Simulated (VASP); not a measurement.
OSZICAR of a VASP run on AuZn (CsCl type):

### OSZICAR
```
       N       E                     dE             d eps       ncg     rms          rms(c)
DAV:   1     0.121185445167E+03    0.12119E+03   -0.11634E+04  2600   0.197E+03
DAV:   2    -0.355124588306E+01   -0.12474E+03   -0.12109E+03  2695   0.341E+02
DAV:   3    -0.729263582291E+01   -0.37414E+01   -0.37158E+01  2933   0.676E+01
DAV:   4    -0.731622637421E+01   -0.23591E-01   -0.23589E-01  3073   0.471E+00
DAV:   5    -0.731648502735E+01   -0.25865E-03   -0.25865E-03  3031   0.501E-01    0.108E+01
DAV:   6    -0.679711260566E+01    0.51937E+00   -0.16812E+00  2632   0.158E+01    0.649E+00
DAV:   7    -0.675799457526E+01    0.39118E-01   -0.45515E-02  3470   0.462E+00    0.323E+00
DAV:   8    -0.674669253176E+01    0.11302E-01   -0.92752E-03  2919   0.116E+00    0.131E-01
DAV:   9    -0.674669971686E+01   -0.71851E-05   -0.34052E-04  2931   0.287E-01    0.598E-02
DAV:  10    -0.674670207965E+01   -0.23628E-05   -0.27903E-05  3123   0.802E-02    0.171E-02
DAV:  11    -0.674670139397E+01    0.68568E-06   -0.43159E-06  2506   0.471E-02
   1 F= -.58446046E+01 E0= -.58444363E+01  d E =-.584460E+01
```

Question: Which electronic solver shows in the log?

Answer: It is blocked Davidson (ALGO = Normal, or the opening steps of other solvers). The INCAR had ALGO = Normal.

Question: Can the final energy be trusted as converged?

Answer: Self-consistency was reached. It stopped with EDIFF = 1E-6, NELM = 100, NSW = 40 and EDIFFG = -0.02 after 1 ionic step (LDA (Ceperley-Alder, Perdew-Zunger), plane waves, VASP's LDA PAW potentials (set 64)).

The compound is AuZn in the CsCl type structure. This run relaxes it under an external pressure of 5 GPa, so the F line gives the enthalpy (with the pV term), while the DAV lines give the energy without it. The electron count is odd and the run is not spin-polarised, which forces a metal.
